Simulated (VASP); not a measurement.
# ReRh3 (Pm-3m) in VASP: notebook

The runs below take ReRh3 through single point, relaxation of cell and atoms, with r2SCAN.

Everything below comes from runs of VASP 6.6.1. Logs are shortened: lines on timing, memory, paths and dates and some standing lists are left out, and cuts for length are marked.

### 1 The crystal as given

It takes space group Pm-3m (No. 221, cubic). The conventional cell has a = 3.814 Å, b = 3.814 Å, c = 3.814 Å, α = 90.00°, β = 90.00°, γ = 90.00°. Rh (site symmetry 4/mmm) is surrounded by 8 Rh at 2.70 Å and 4 Re at 2.70 Å. Re (site symmetry m-3m) is surrounded by 12 Rh at 2.70 Å.

The cell was built by a generator and needn't be a form met in nature.

### 2 Single point, r2SCAN

File POSCAR:

```
ReRh3
1.0
    3.8142705319      0.0000000000      0.0000000000
    0.0000000000      3.8142705319      0.0000000000
    0.0000000000      0.0000000000      3.8142705319
Rh Re
3 1
Direct
    0.0000000000      0.5000000000      0.5000000000
    0.5000000000      0.0000000000      0.5000000000
    0.5000000000      0.5000000000      0.0000000000
    0.0000000000      0.0000000000      0.0000000000
```

File INCAR.step1:

```
SYSTEM = ReRh3
  ALGO = Normal
  EDIFF = 1E-4
  ENCUT = 520
  GGA = PE
  ISMEAR = -1
  LASPH = .TRUE.
  LCHARG = .FALSE.
  LREAL = .FALSE.
  LWAVE = .TRUE.
  NBANDS = 34
  NELM = 100
  PREC = Accurate
  SIGMA = 0.065
```

File INCAR.step2:

```
SYSTEM = ReRh3
  ALGO = Normal
  EDIFF = 1E-7
  ENCUT = 520
  ISIF = 2
  ISMEAR = -1
  ISTART = 1
  LASPH = .TRUE.
  LCHARG = .TRUE.
  LELF = .TRUE.
  LMIXTAU = .TRUE.
  LREAL = .FALSE.
  LVHAR = .TRUE.
  LWAVE = .FALSE.
  METAGGA = R2SCAN
  NBANDS = 34
  NELM = 100
  PREC = Accurate
  SIGMA = 0.065
```

File KPOINTS:

```
k-points
0
G
  5 5 5
  0 0 0
```

Potentials or basis: VASP PAW PBE potentials, release 64 (Rh_pv, Re).

On the command line:

```sh
$ cat potpaw_PBE.64/Rh_pv/POTCAR potpaw_PBE.64/Re/POTCAR > POTCAR
$ cp INCAR.step1 INCAR
$ mpirun -np 1 vasp_std > vasp.out
$ cp INCAR.step2 INCAR
$ mpirun -np 1 vasp_std > vasp.out
```

OUTCAR:

```text
SYSTEM = ReRh3
   EDIFF = 1E-7
   ENCUT = 520
   ISIF = 2
   ISMEAR = -1
   ISTART = 1
   LASPH = .TRUE.
   LREAL = .FALSE.
   METAGGA = R2SCAN
   NELM = 100
   PREC = Accurate

 ion  position               nearest neighbor table
   1  0.000  0.500  0.500-   2 2.70   3 2.70   4 2.70   3 2.70   4 2.70   2 2.70   4 2.70   4 2.70
                             2 2.70   3 2.70   3 2.70   2 2.70
   2  0.500  0.000  0.500-   1 2.70   3 2.70   4 2.70   3 2.70   4 2.70   1 2.70   3 2.70   3 2.70
                             1 2.70   4 2.70   4 2.70   1 2.70
   3  0.500  0.500  0.000-   1 2.70   2 2.70   4 2.70   1 2.70   2 2.70   2 2.70   4 2.70   2 2.70
                             1 2.70   4 2.70   1 2.70   4 2.70
   4  0.000  0.000  0.000-   1 2.70   2 2.70   3 2.70   1 2.70   2 2.70   1 2.70   3 2.70   1 2.70
                             2 2.70   3 2.70   2 2.70   3 2.70

  LATTYP: Found a simple cubic cell.
 ALAT       =     3.8142705319

  Lattice vectors:

 A1 = (   3.8142705319,   0.0000000000,   0.0000000000)
 A2 = (   0.0000000000,   3.8142705319,   0.0000000000)
 A3 = (   0.0000000000,   0.0000000000,   3.8142705319)

Analysis of symmetry for initial positions (statically):
=====================================================================
 Subroutine PRICEL returns:
 Original cell was already a primitive cell.

 Routine SETGRP: Setting up the symmetry group for a
 simple cubic supercell.

 Subroutine GETGRP returns: Found 48 space group operations
 (whereof 48 operations were pure point group operations)
 out of a pool of 48 trial point group operations.

The static configuration has the point symmetry O_h .

Analysis of symmetry for dynamics (positions and initial velocities):
=====================================================================
 Subroutine PRICEL returns:
 Original cell was already a primitive cell.

 Routine SETGRP: Setting up the symmetry group for a
 simple cubic supercell.

 Subroutine GETGRP returns: Found 48 space group operations
 (whereof 48 operations were pure point group operations)
 out of a pool of 48 trial point group operations.

The dynamic configuration has the point symmetry O_h .

 Subroutine INISYM returns: Found 48 space group operations
 (whereof 48 operations are pure point group operations),
 and found     1 'primitive' translations

----------------------------------------------------------------------------------------

                                     Primitive cell

  volume of cell :      55.4925

  direct lattice vectors                    reciprocal lattice vectors
     3.814270532  0.000000000  0.000000000     0.262173328  0.000000000  0.000000000
     0.000000000  3.814270532  0.000000000     0.000000000  0.262173328  0.000000000
     0.000000000  0.000000000  3.814270532     0.000000000  0.000000000  0.262173328

  length of vectors
     3.814270532  3.814270532  3.814270532     0.262173328  0.262173328  0.262173328

  position of ions in fractional coordinates (direct lattice)
     0.000000000  0.500000000  0.500000000
     0.500000000  0.000000000  0.500000000
     0.500000000  0.500000000  0.000000000
     0.000000000  0.000000000  0.000000000

  ion indices of the primitive-cell ions
   primitive index   ion index
                 1           1
                 2           2
                 3           3
                 4           4

----------------------------------------------------------------------------------------

 KPOINTS: k-points

Automatic generation of k-mesh.
 Grid dimensions read from file:
 generate k-points for:    5    5    5

 Generating k-lattice:

  Cartesian coordinates                     Fractional coordinates (reciprocal lattice)
     0.052434666  0.000000000  0.000000000     0.200000000  0.000000000  0.000000000
     0.000000000  0.052434666  0.000000000     0.000000000  0.200000000  0.000000000
     0.000000000  0.000000000  0.052434666     0.000000000  0.000000000  0.200000000

  Length of vectors
     0.052434666  0.052434666  0.052434666

  Shift w.r.t. Gamma in fractional coordinates (k-lattice)
     0.000000000  0.000000000  0.000000000

 Subroutine IBZKPT returns following result:
 ===========================================

 Found     10 irreducible k-points:

 Following reciprocal coordinates:
            Coordinates               Weight
  0.000000  0.000000  0.000000      1.000000
  0.200000  0.000000  0.000000      6.000000
  0.400000  0.000000  0.000000      6.000000
  0.200000  0.200000  0.000000     12.000000
  0.400000  0.200000  0.000000     24.000000
  0.400000  0.400000  0.000000     12.000000
  0.200000  0.200000  0.200000      8.000000
  0.400000  0.200000  0.200000     24.000000
  0.400000  0.400000  0.200000     24.000000
  0.400000  0.400000  0.400000      8.000000
   k-points           NKPTS =     10   k-points in BZ     NKDIM =     10   number of bands    NBANDS=     34
   number of dos      NEDOS =    301   number of ions     NIONS =      4
   total plane-waves  NPLWV =  21952
   dimension x,y,z NGX =    28 NGY =   28 NGZ =   28
   dimension x,y,z NGXF=    56 NGYF=   56 NGZF=   56
   ions per type =               3   1
   NGX,Y,Z   is equivalent  to a cutoff of  12.20, 12.20, 12.20 a.u.
   NGXF,Y,Z  is equivalent  to a cutoff of  24.41, 24.41, 24.41 a.u.
 SYSTEM =  ReRh3
   PREC   = accura    normal or accurate (medium, high low for compatibility)
   ISTART =      1    job   : 0-new  1-cont  2-samecut
   ICHARG =      0    charge: 1-file 2-atom 10-const
   ISPIN  =      1    spin polarized calculation?
   LNONCOLLINEAR =      F non collinear calculations
   LSORBIT =      F    spin-orbit coupling
   LASPH  =      T    aspherical Exc in radial PAW
   ENCUT  =  520.0 eV  38.22 Ry    6.18 a.u.   7.09  7.09  7.09*2*pi/ulx,y,z
   NELM   =    100;   NELMIN=  2; NELMDL=  0     # of ELM steps
   EDIFF  = 0.1E-06   stopping-criterion for ELM
   LREAL  =      F    real-space projection
   EDIFFG = 0.1E-05   stopping-criterion for IOM
   NSW    =      0    number of steps for IOM
   IBRION =     -1    ionic relax: 0-MD 1-quasi-New 2-CG
   NFREE  =      0    steps in history (QN), initial steepest desc. (CG)
   ISIF   =      2    stress and relaxation
   ISYM   =      2    0-nonsym 1-usesym 2-fastsym
   POTIM  = 0.5000    time-step for ionic-motion
   TEBEG  =    0.0;   TEEND  =   0.0 temperature during run
   PSTRESS=    0.0 pullay stress
   NELECT =      52.0000    total number of electrons
   NUPDOWN=      -1.0000    fix difference up-down
   EMIN   =  10.00;   EMAX   =-10.00  energy-range for DOS
   EFERMI =   0.00;   METHOD = LEGACY
   ISMEAR =    -1;   SIGMA  =   0.07  broadening in eV -4-tet -1-fermi 0-gaus
   EFERMI_NEDOS =   21; number of points for ismear=-14 and -15
   IALGO  =     38    algorithm
   IMIX   =      4    mixing-type and parameters
     AMIX     =   0.40;   BMIX     =  1.00
     AMIX_MAG =   1.60;   BMIX_MAG =  1.00
  volume/ion in A,a.u.               =      13.87        93.62
  Fermi-wavevector in a.u.,A,eV,Ry     =   1.602007  3.027355 34.918358  2.566427
  Thomas-Fermi vector in A             =   2.698896
   LORBIT       =      0    0 simple, 1 ext, 2 COOP (PROOUT), +10 PAW based schemes
   METAGGA = R2SCAN    functional components
   LHFCALC =     F    Hartree Fock is set to
   AEXX    =    0.0000 exact exchange contribution
   IVDW    =     0    specifies the selected vdW correction
   LEPSILON=     F    determine dielectric tensor
   LRPA    =     F    only Hartree local field effects (RPA)
 non-spin polarized calculation
  energy-cutoff  :      520.00
  volume of cell :       55.49
 maximum number of plane-waves:      1504
   NGX = 15   NGY = 15   NGZ = 15

 number of electron      52.0000046 magnetization

 Free energy of the ion-electron system (eV)
  ---------------------------------------------------
  ext. energy  EPLUGINS =         0.00000000
  ---------------------------------------------------
  free energy    TOTEN  =      -124.96153922 eV

  energy without entropy =     -124.88677207  energy(sigma->0) =     -124.92415564

 E-fermi :  11.1234     XC(G=0): -15.2530

 val. band max:       11.0896803335   @ k =   0.4000   0.0000   0.0000
 cond. band min:      11.1484986448   @ k =   0.4000   0.4000   0.0000
 fundamental gap:      0.0588183113
 Fermi energy:        11.1233851129

 k-point     1 :       0.0000    0.0000    0.0000
  band No.  band energies     occupation
      1     -37.5138      2.00000
      2     -37.5138      2.00000
      3     -37.5138      2.00000
      4     -37.2329      2.00000
      5     -37.2329      2.00000
      6     -37.2329      2.00000
[... 26 lines left out ...]
     33      14.1823      0.00000
     34      23.1615      0.00000

 k-point     2 :       0.2000    0.0000    0.0000
  band No.  band energies     occupation
      1     -37.4877      2.00000
      2     -37.4877      2.00000
      3     -37.4718      2.00000
      4     -37.2420      2.00000
      5     -37.2420      2.00000
      6     -37.2359      2.00000
[... 26 lines left out ...]
     33      16.8238      0.00000
     34      23.1417      0.00000

 k-point     3 :       0.4000    0.0000    0.0000
  band No.  band energies     occupation
      1     -37.4339      2.00000
      2     -37.4339      2.00000
      3     -37.3652      2.00000
      4     -37.2666      2.00000
      5     -37.2666      2.00000
      6     -37.2408      2.00000
[... 26 lines left out ...]
     33      19.8384      0.00000
     34      22.4019      0.00000
[... 186 lines left out ...]
 k-point     9 :       0.4000    0.4000    0.2000
  band No.  band energies     occupation
      1     -37.5275      2.00000
      2     -37.4762      2.00000
      3     -37.4012      2.00000
      4     -37.3842      2.00000
      5     -37.1892      2.00000
      6     -37.1601      2.00000
[... 26 lines left out ...]
     33      16.4618      0.00000
     34      20.5646      0.00000

 k-point    10 :       0.4000    0.4000    0.4000
  band No.  band energies     occupation
      1     -37.6010      2.00000
      2     -37.4773      2.00000
      3     -37.4740      2.00000
      4     -37.4740      2.00000
      5     -37.0853      2.00000
      6     -37.0853      2.00000
[... 26 lines left out ...]
     33      14.3669      0.00000
     34      19.5060      0.00000

------------------------ aborting loop because EDIFF is reached ----------------------------------------

  FORCE on cell =-STRESS in cart. coord.  units (eV):
  Direction    XX          YY          ZZ          XY          YZ          ZX
  --------------------------------------------------------------------------------------
  -------------------------------------------------------------------------------------
  Total        0.3683782      0.3683782      0.3683782      0.0000000     -0.0000000     -0.0000000
  in kB       10.6357976     10.6357976     10.6357976      0.0000000     -0.0000000     -0.0000000
  external PRESSURE =      10.6357976 kB  Pullay stress =       0.0000000 kB

 VOLUME and BASIS-vectors are now :
 -----------------------------------------------------------------------------
  energy-cutoff  :      520.00
  volume of cell :       55.49
      direct lattice vectors                 reciprocal lattice vectors
     3.814270532  0.000000000  0.000000000     0.262173328  0.000000000  0.000000000
     0.000000000  3.814270532  0.000000000     0.000000000  0.262173328  0.000000000
     0.000000000  0.000000000  3.814270532     0.000000000  0.000000000  0.262173328

 POSITION                                       TOTAL-FORCE (eV/Angst)
 -----------------------------------------------------------------------------------
      0.00000      1.90714      1.90714         0.000000      0.000000      0.000000
      1.90714      0.00000      1.90714         0.000000      0.000000      0.000000
      1.90714      1.90714      0.00000         0.000000      0.000000      0.000000
      0.00000      0.00000      0.00000         0.000000      0.000000      0.000000
 -----------------------------------------------------------------------------------
    total drift:                                0.000000      0.000000      0.000000

  FREE ENERGIE OF THE ION-ELECTRON SYSTEM (eV)
  ---------------------------------------------------
  free  energy   TOTEN  =      -124.9615392217 eV

  energy  without entropy=     -124.8867720679  energy(sigma->0) =     -124.92415564
```

It took 58 s on 1 thread of Intel Xeon Platinum 8488C (Sapphire Rapids), shared host; peak memory 0.16 GiB.

What came out:

* Free energy: -124.9615 eV
* Pressure: 1.1 GPa
* Band gap on the k mesh: none (metal or under the smearing width)

Caveat: the PAW data sets were made with another functional, which shifts forces and pressure a little. The run has no spin-orbit coupling, so splittings on Re are missing.

(Part 1 of 2 ends here.)
